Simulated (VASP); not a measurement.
# TbS (F-43m) in VASP: single point with PBE

Aim: the single point of TbS with PBE.

All numbers are computed with VASP 6.6.1; they aren't measurements. Logs are shortened: lines on timing, memory, paths and dates and some standing lists are left out, and cuts for length are marked.

## (1) The cell of the first run

The structure is cubic, space group F-43m (No. 216). Conventional cell: a = 6.060 Å, b = 6.060 Å, c = 6.060 Å, α = 90.00°, β = 90.00°, γ = 90.00°. Tb (site symmetry -43m) has 4 S at 2.62 Å within 3.5 Å. Within 3.5 Å of S (site symmetry -43m) lie 4 Tb at 2.62 Å.

## (2) Single point, PBE, collinear spin, ferromagnetic start

File INCAR:

```
PREC = Accurate
ENCUT = 600
EDIFF = 1E-6
ISMEAR = -1
SIGMA = 0.05
LREAL = F
LASPH = T
NELM = 200
ALGO = Normal
ISIF = 2
LWAVE = F
LCHARG = F
ISPIN = 2
MAGMOM = 7.5 0
LORBIT = 11
LMAXMIX = 6
GGA = PE
NBANDS = 24
GGA_COMPAT = F
```

File KPOINTS:

```
regular mesh
0
Gamma
  8 8 8
```

File POSCAR:

```
TbS
1.0
    0.0000000000      3.0297989800      3.0297989800
    3.0297989800      0.0000000000      3.0297989800
    3.0297989800      3.0297989800      0.0000000000
Tb S
1 1
Direct
    0.0000000000      0.0000000000      0.0000000000
    0.2500000000      0.2500000000      0.2500000000
```

Potentials or basis: VASP PAW PBE potentials, release 64 (Tb, S).

The run is started by

```
$ cat potpaw_PBE.64/Tb/POTCAR potpaw_PBE.64/S/POTCAR > POTCAR
$ mpirun -np 1 vasp_std > vasp.out
```

OUTCAR:

```text
PREC = Accurate
   ENCUT = 600
   EDIFF = 1E-6
   ISMEAR = -1
   LREAL = F
   LASPH = T
   NELM = 200
   ISIF = 2
   ISPIN = 2
   LORBIT = 11
   GGA = PE

 ion  position               nearest neighbor table
   1  0.000  0.000  0.000-   2 2.62   2 2.62   2 2.62   2 2.62
   2  0.250  0.250  0.250-   1 2.62   1 2.62   1 2.62   1 2.62

  LATTYP: Found a face centered cubic cell.
 ALAT       =     6.0595979600

  Lattice vectors:

 A1 = (   0.0000000000,   3.0297989800,   3.0297989800)
 A2 = (   3.0297989800,   0.0000000000,   3.0297989800)
 A3 = (   3.0297989800,   3.0297989800,   0.0000000000)

Analysis of symmetry for initial positions (statically):
=====================================================================
 Subroutine PRICEL returns:
 Original cell was already a primitive cell.

 Routine SETGRP: Setting up the symmetry group for a
 face centered cubic supercell.

 Subroutine GETGRP returns: Found 24 space group operations
 (whereof 24 operations were pure point group operations)
 out of a pool of 48 trial point group operations.

The static configuration has the point symmetry T_d .

Analysis of symmetry for dynamics (positions and initial velocities):
=====================================================================
 Subroutine PRICEL returns:
 Original cell was already a primitive cell.

 Routine SETGRP: Setting up the symmetry group for a
 face centered cubic supercell.

 Subroutine GETGRP returns: Found 24 space group operations
 (whereof 24 operations were pure point group operations)
 out of a pool of 48 trial point group operations.

The dynamic configuration has the point symmetry T_d .

Analysis of structural, dynamic, and magnetic symmetry:
=====================================================================
 Subroutine PRICEL returns:
 Original cell was already a primitive cell.

 Routine SETGRP: Setting up the symmetry group for a
 face centered cubic supercell.

 Subroutine GETGRP returns: Found 24 space group operations
 (whereof 24 operations were pure point group operations)
 out of a pool of 48 trial point group operations.

The overall configuration has the point symmetry T_d .

 Subroutine INISYM returns: Found 24 space group operations
 (whereof 24 operations are pure point group operations),
 and found     1 'primitive' translations

----------------------------------------------------------------------------------------

                                     Primitive cell
[... 114 lines left out ...]
  Thomas-Fermi vector in A             =   2.387826
   LORBIT       =     11    0 simple, 1 ext, 2 COOP (PROOUT), +10 PAW based schemes
   GGA     = PE    functional components
   LHFCALC =     F    Hartree Fock is set to
   AEXX    =    0.0000 exact exchange contribution
   IVDW    =     0    specifies the selected vdW correction
   LEPSILON=     F    determine dielectric tensor
   LRPA    =     F    only Hartree local field effects (RPA)
 spin polarized calculation
  energy-cutoff  :      600.00
  volume of cell :       55.63
 maximum number of plane-waves:      1880
 NGX is ok and might be reduce to    36
   NGX = 17   NGY = 17   NGZ = 17

 number of electron      25.0000005 magnetization       5.7288684

 Free energy of the ion-electron system (eV)
  ---------------------------------------------------
  ext. energy  EPLUGINS =         0.00000000
  ---------------------------------------------------
  free energy    TOTEN  =       -16.98087657 eV

  energy without entropy =      -16.92080883  energy(sigma->0) =      -16.95084270

 E-fermi :   4.0176     XC(G=0):  -9.2931

 val. band max:        4.0166808661   @ k =   0.3750   0.2500   0.0000
 cond. band min:       4.0202561837   @ k =   0.5000   0.2500   0.0000
 fundamental gap:      0.0035753176
 Fermi energy:         4.0176479447

 spin component 1

 k-point     1 :       0.0000    0.0000    0.0000
  band No.  band energies     occupation
      1     -42.3297      1.00000
      2     -19.0357      1.00000
      3     -19.0357      1.00000
      4     -19.0357      1.00000
      5     -10.1659      1.00000
      6      -0.8691      1.00000
[... 637 lines left out ...]
     23      12.3726      0.00000
     24      12.7756      0.00000

 [... further k-points ...]

 spin component 2

 k-point     1 :       0.0000    0.0000    0.0000
  band No.  band energies     occupation
      1     -39.8087      1.00000
      2     -17.2371      1.00000
      3     -17.2371      1.00000
      4     -17.2371      1.00000
      5     -10.1423      1.00000
      6      -0.5814      1.00000
[... 637 lines left out ...]
     23      12.9004      0.00000
     24      13.1679      0.00000

 [... further k-points ...]

------------------------ aborting loop because EDIFF is reached ----------------------------------------

  FORCE on cell =-STRESS in cart. coord.  units (eV):
  Direction    XX          YY          ZZ          XY          YZ          ZX
  --------------------------------------------------------------------------------------
  -------------------------------------------------------------------------------------
  Total        1.6766750      1.6766750      1.6766750      0.0000000      0.0000000     -0.0000000
  in kB       48.2934285     48.2934285     48.2934285      0.0000000      0.0000000     -0.0000000
  external PRESSURE =      48.2934285 kB  Pullay stress =       0.0000000 kB

 VOLUME and BASIS-vectors are now :
 -----------------------------------------------------------------------------
  energy-cutoff  :      600.00
  volume of cell :       55.63
      direct lattice vectors                 reciprocal lattice vectors
     0.000000000  3.029798980  3.029798980    -0.165027450  0.165027450  0.165027450
     3.029798980  0.000000000  3.029798980     0.165027450 -0.165027450  0.165027450
     3.029798980  3.029798980  0.000000000     0.165027450  0.165027450 -0.165027450

 POSITION                                       TOTAL-FORCE (eV/Angst)
 -----------------------------------------------------------------------------------
      0.00000      0.00000      0.00000        -0.000000      0.000000      0.000000
      1.51490      1.51490      1.51490         0.000000     -0.000000     -0.000000
 -----------------------------------------------------------------------------------
    total drift:                               -0.000000     -0.000000     -0.000000

  FREE ENERGIE OF THE ION-ELECTRON SYSTEM (eV)
  ---------------------------------------------------
  free  energy   TOTEN  =       -16.9808765708 eV

  energy  without entropy=      -16.9208088266  energy(sigma->0) =      -16.95084270

 total charge

# of ion       s       p       d       f       tot
--------------------------------------------------
    1        2.035   5.656   0.480   8.217  16.387
    2        1.325   2.497   0.000   0.000   3.822
--------------------------------------------------
tot          3.359   8.154   0.480   8.217  20.209

 magnetization (x)

# of ion       s       p       d       f       tot
--------------------------------------------------
    1       -0.004  -0.053   0.061   5.567   5.571
    2       -0.005  -0.026   0.000   0.000  -0.032
--------------------------------------------------
tot         -0.010  -0.079   0.061   5.567   5.539
```

stdout:

```text
POSCAR found type information on POSCAR TbS
 POSCAR found :  2 types and       2 ions
 scaLAPACK will be used
 LDA part: xc-table for (Slater+PW92), standard interpolation
 POSCAR, INCAR and KPOINTS ok, starting setup
 FFT: planning ... GRIDC
 FFT: planning ... GRID_SOFT
 FFT: planning ... GRID
 WAVECAR not read
 entering main loop
```

Run time: 7.1 min. Hardware: 1 thread of Intel Xeon (Emerald Rapids), shared host; peak memory 0.3 GiB.

Results:

```yaml
Free_energy: -16.9809 eV
Pressure: 4.8 GPa
Net_moment: 5.73 μB per cell
Site_moments: Tb +5.57; S -0.03 μB
Valence_electrons_inside_the_program's_atomic_spheres: Tb 16.39; S 3.82
```

Caveat: the magnetic or orbital state may not be the lowest; the cell stands under pressure; spin-orbit coupling is left out, which moves the levels of the heavy elements; semilocal functionals describe open f shells poorly, which spoils levels, moments and volumes.
